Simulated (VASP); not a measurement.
These are LDA (Ceperley-Alder, Perdew-Zunger), VASP's LDA PAW potentials (set 64) (plane waves; VASP) values and carry that method's errors.

VASP ran on this input.

**INCAR**
```
NELM = 100
NSW = 40   # most ionic steps
IBRION = 2
LCHARG = .FALSE.
LASPH = .TRUE.
ALGO = Normal   # blocked Davidson
LREAL = .FALSE.   # projection in real space or not
SIGMA = 0.05   # width (eV)
ENCUT = 620   # plane-wave cut-off (eV)
LWAVE = .FALSE.
EDIFFG = -0.02
LMAXMIX = 4
PREC = Accurate
PSTRESS = 200   # kbar
ISMEAR = 0
SYSTEM = Li2Se
EDIFF = 1E-6   # SCF stop (eV)
ISIF = 3
```

POSCAR:
```
Li2Se
1
    0.0000000000     2.6526153147     2.6526153147
    2.6526153147     0.0000000000     2.6526153147
    2.6526153147     2.6526153147    -0.0000000000
Li Se
2 1
Direct
  0.2500000000   0.2500000000   0.2500000000
  0.7500000000   0.7500000000   0.7500000000
  0.0000000000   0.0000000000   0.0000000000
```

### KPOINTS
```
K-points
0
Gamma
  7 7 7
```

POTCAR, in this order: Li_sv Se (LDA.64 set). Program: vasp_std.

The run wrote:

### OSZICAR
```
       N       E                     dE             d eps       ncg     rms          rms(c)
DAV:   1     0.420333754218E+02    0.42033E+02   -0.65920E+03   400   0.137E+03
DAV:   2    -0.523275639307E+01   -0.47266E+02   -0.45925E+02   472   0.208E+02
DAV:   3    -0.116284472121E+02   -0.63957E+01   -0.63673E+01   704   0.594E+01
DAV:   4    -0.117727328255E+02   -0.14429E+00   -0.14423E+00   560   0.117E+01
DAV:   5    -0.117743075270E+02   -0.15747E-02   -0.15746E-02   598   0.110E+00    0.340E+00
DAV:   6    -0.115788934315E+02    0.19541E+00   -0.26475E-01   432   0.244E+00    0.217E+00
DAV:   7    -0.115419115500E+02    0.36982E-01   -0.15180E-01   560   0.192E+00    0.840E-01
DAV:   8    -0.115413241641E+02    0.58739E-03   -0.13841E-02   488   0.897E-01    0.228E-01
DAV:   9    -0.115412120460E+02    0.11212E-03   -0.59386E-04   500   0.165E-01    0.964E-02
DAV:  10    -0.115412261664E+02   -0.14120E-04   -0.41862E-05   488   0.639E-02    0.273E-02
DAV:  11    -0.115412262528E+02   -0.86309E-07   -0.46200E-06   560   0.235E-02
   1 F= -.68813731E+01 E0= -.68813731E+01  d E =-.688137E+01
```

File OUTCAR:
```
------------------------ aborting loop because EDIFF is reached ----------------------------------------
  FORCE on cell =-STRESS in cart. coord.  units (eV):
  Direction    XX          YY          ZZ          XY          YZ          ZX
  --------------------------------------------------------------------------------------
  Total        4.6821086      4.6821086      4.6821086     -0.0000000      0.0000000      0.0000000
  in kB      200.9552011    200.9552011    200.9552011     -0.0000000      0.0000000      0.0000000
  external PRESSURE =       0.9552011 kB  Pullay stress =     200.0000000 kB
  volume of cell :       37.33
      direct lattice vectors                 reciprocal lattice vectors
     0.000000000  2.652615315  2.652615315    -0.188493219  0.188493219  0.188493219
     2.652615315  0.000000000  2.652615315     0.188493219 -0.188493219  0.188493219
     2.652615315  2.652615315  0.000000000     0.188493219  0.188493219 -0.188493219
 POSITION                                       TOTAL-FORCE (eV/Angst)
 -----------------------------------------------------------------------------------
      1.32631      1.32631      1.32631        -0.000000     -0.000000     -0.000000
      3.97892      3.97892      3.97892         0.000000      0.000000      0.000000
      0.00000      0.00000      0.00000         0.000000     -0.000000      0.000000
 -----------------------------------------------------------------------------------
    total drift:                                0.000000     -0.000000      0.000000
  FREE ENERGIE OF THE ION-ELECTRON SYSTEM (eV)
  ---------------------------------------------------
  free  energy   TOTEN  =       -11.5412262528 eV

  energy  without entropy=      -11.5412262528  energy(sigma->0) =      -11.54122625
  enthalpy is  TOTEN    =        -6.8813731422 eV   P V=        4.6598531106

 reached required accuracy - stopping structural energy minimisation
```
(Selected blocks of OUTCAR.)

**OUTCAR**
```
 val. band max:        3.7025260936   @ k =   0.0000   0.0000   0.0000

 cond. band min:       6.1844979728   @ k =   0.4286   0.4286   0.0000


 Fermi energy:         3.9712769893

 k-point     1 :       0.0000    0.0000    0.0000
  band No.  band energies     occupation
      1     -39.8222      2.00000
      2     -39.7071      2.00000
      3      -8.9563      2.00000
      4       3.7025      2.00000
      5       3.7025      2.00000
      6       3.7025      2.00000
      7       8.7891      0.00000
      8       9.1411      0.00000
      9       9.1411      0.00000
     10       9.1411      0.00000

 k-point     2 :       0.1429    0.0000    0.0000
  band No.  band energies     occupation
      1     -39.8155      2.00000
      2     -39.7119      2.00000
      3      -8.8465      2.00000
      4       2.4549      2.00000
      5       3.4781      2.00000
      6       3.4781      2.00000
      7       9.1492      0.00000
      8       9.5737      0.00000
      9       9.5737      0.00000
     10      10.3751      0.00000

 k-point     3 :       0.2857    0.0000    0.0000
  band No.  band energies     occupation
      1     -39.7980      2.00000
      2     -39.7262      2.00000
      3      -8.5710      2.00000
      4       0.5825      2.00000
      5       3.0741      2.00000
      6       3.0741      2.00000
      7       9.7478      0.00000
      8       9.8750      0.00000
      9       9.8750      0.00000
     10      12.1850      0.00000

 k-point     4 :       0.4286    0.0000    0.0000
  band No.  band energies     occupation
      1     -39.7736      2.00000
      2     -39.7479      2.00000
      3      -8.3098      2.00000
      4      -0.5920      2.00000
      5       2.8143      2.00000
      6       2.8143      2.00000
      7       9.5666      0.00000
      8       9.5666      0.00000
      9      10.3380      0.00000
     10      12.9700      0.00000

 k-point     5 :       0.1429    0.1429    0.0000
...
```

The compound is Li2Se in the antifluorite structure. It was relaxed first under an external pressure of 20 GPa.
